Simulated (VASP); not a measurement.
Method: PBE GGA, VASP's PBE PAW potentials (set 64) (plane waves; VASP).

A VASP calculation is set up with these files.

POSCAR:
```
CdSe
4.3844260
  0.4999999708  -0.8660252962   0.0000000000
  0.4999999708   0.8660252962   0.0000000000
  0.0000000000   0.0000000000   1.6279094112
Cd Se
2 2
Cart
  0.4999999708  -0.2886756761   0.8141215186
  0.4999999708   0.2886756761   0.0001668130
  0.4999999708  -0.2430596706   1.4258818312
  0.4999999708   0.2886756761   0.6119271256
```

File KPOINTS:
```
Automatic mesh
0
gamma
  6 6 4
```

**INCAR**
```
SYSTEM = CdSe
PREC = Accurate
ENCUT = 480
EDIFF = 1E-7
NELM = 100
ALGO = Normal
LREAL = .FALSE.
LASPH = .TRUE.
ISMEAR = 0
SIGMA = 0.05
GGA = PE
LMAXMIX = 4
LWAVE = .FALSE.
LCHARG = .FALSE.
ISIF = 2
```

POTCAR, in this order: Cd Se (PBE.64 set). Program: vasp_std.

The run wrote:

File OSZICAR:
```
       N       E                     dE             d eps       ncg     rms          rms(c)
DAV:   1     0.231177421262E+03    0.23118E+03   -0.16471E+04  2076   0.137E+03
DAV:   2     0.901691512862E+00   -0.23028E+03   -0.22531E+03  2320   0.337E+02
DAV:   3    -0.115560951874E+02   -0.12458E+02   -0.12421E+02  2476   0.789E+01
DAV:   4    -0.116629957053E+02   -0.10690E+00   -0.10687E+00  2254   0.717E+00
DAV:   5    -0.116639401585E+02   -0.94445E-03   -0.94443E-03  2500   0.620E-01    0.840E+00
DAV:   6    -0.109084644231E+02    0.75548E+00   -0.17215E+00  2406   0.127E+01    0.657E+00
DAV:   7    -0.108771789523E+02    0.31285E-01   -0.59432E-01  2332   0.425E+00    0.263E+00
DAV:   8    -0.108758059296E+02    0.13730E-02   -0.64916E-02  2152   0.280E+00    0.370E-01
DAV:   9    -0.108756073122E+02    0.19862E-03   -0.10209E-02  2338   0.127E+00    0.119E-01
DAV:  10    -0.108757208781E+02   -0.11357E-03   -0.93505E-04  2290   0.366E-01    0.704E-02
DAV:  11    -0.108758681621E+02   -0.14728E-03   -0.40082E-04  2176   0.149E-01    0.254E-02
DAV:  12    -0.108758338167E+02    0.34345E-04   -0.15863E-04  2522   0.131E-01    0.807E-03
DAV:  13    -0.108758377899E+02   -0.39732E-05   -0.21006E-05  2194   0.255E-02    0.736E-03
DAV:  14    -0.108758373604E+02    0.42952E-06   -0.16421E-06  2482   0.796E-03    0.362E-03
DAV:  15    -0.108758377183E+02   -0.35796E-06   -0.29524E-07  1970   0.325E-03    0.765E-04
DAV:  16    -0.108758376630E+02    0.55369E-07   -0.23802E-08  1622   0.110E-03
   1 F= -.10875838E+02 E0= -.10875838E+02  d E =-.606737E-11
```

**OUTCAR**
```
------------------------ aborting loop because EDIFF is reached ----------------------------------------
  FORCE on cell =-STRESS in cart. coord.  units (eV):
  Direction    XX          YY          ZZ          XY          YZ          ZX
  --------------------------------------------------------------------------------------
  Total       -0.7227894      1.9312531      0.4312359      0.0000000      0.9079611      0.0000000
  in kB       -9.7459314     26.0405858      5.8146881      0.0000000     12.2427455      0.0000000
  external PRESSURE =       7.3697808 kB  Pullay stress =       0.0000000 kB
  volume of cell :      118.82
      direct lattice vectors                 reciprocal lattice vectors
     2.192212872 -3.797023825  0.000000000     0.228080040 -0.131682081  0.000000000
     2.192212872  3.797023825  0.000000000     0.228080040  0.131682081  0.000000000
     0.000000000  0.000000000  7.137448348     0.000000000  0.000000000  0.140106093
 POSITION                                       TOTAL-FORCE (eV/Angst)
 -----------------------------------------------------------------------------------
      2.19221     -1.26568      3.56946         0.000000      0.024684      0.007071
      2.19221      1.26568      0.00073         0.000000      1.151013      0.167832
      2.19221     -1.06568      6.25167         0.000000     -1.261598     -0.196130
      2.19221      1.26568      2.68295         0.000000      0.085902      0.021226
 -----------------------------------------------------------------------------------
    total drift:                               -0.000000      0.000051      0.000190
  FREE ENERGIE OF THE ION-ELECTRON SYSTEM (eV)
  ---------------------------------------------------
  free  energy   TOTEN  =       -10.8758376630 eV

  energy  without entropy=      -10.8758376630  energy(sigma->0) =      -10.87583766
```
(Selected blocks of OUTCAR.)

**OUTCAR**
```
 val. band max:        0.5602401001   @ k =   0.0000   0.0000   0.0000

 cond. band min:       1.0819048193   @ k =   0.0000   0.0000   0.0000


 Fermi energy:         0.7683211409

 k-point     1 :       0.0000    0.0000    0.0000
  band No.  band energies     occupation
      1     -11.8042      2.00000
      2     -11.4695      2.00000
      3      -7.3356      2.00000
      4      -7.2416      2.00000
      5      -7.2197      2.00000
      6      -7.1883      2.00000
      7      -7.1720      2.00000
      8      -6.9744      2.00000
      9      -6.9686      2.00000
     10      -6.9132      2.00000
     11      -6.9075      2.00000
     12      -6.6705      2.00000
     13      -3.5484      2.00000
     14      -0.2932      2.00000
     15      -0.0502      2.00000
     16       0.4464      2.00000
     17       0.5400      2.00000
     18       0.5602      2.00000
     19       1.0819      0.00000
     20       2.6858      0.00000
     21       6.3580      0.00000
     22       6.3844      0.00000

 k-point     2 :       0.1667    0.0000    0.0000
  band No.  band energies     occupation
      1     -11.7338      2.00000
      2     -11.4367      2.00000
      3      -7.3115      2.00000
      4      -7.2217      2.00000
      5      -7.1714      2.00000
      6      -7.1534      2.00000
      7      -7.1349      2.00000
      8      -6.9805      2.00000
      9      -6.9709      2.00000
     10      -6.9284      2.00000
     11      -6.9067      2.00000
     12      -6.6284      2.00000
     13      -3.4041      2.00000
     14      -1.1249      2.00000
     15      -0.7980      2.00000
     16      -0.4510      2.00000
     17       0.2754      2.00000
     18       0.3907      2.00000
     19       2.3677      0.00000
     20       3.5790      0.00000
     21       5.7243      0.00000
     22       6.5169      0.00000

 k-point     3 :      -0.1667    0.1667    0.0000
  band No.  band energies     occupation
      1     -11.7286      2.00000
...
```

The compound is CdSe in the wurtzite structure. This cell was strained or had an atom moved on purpose.
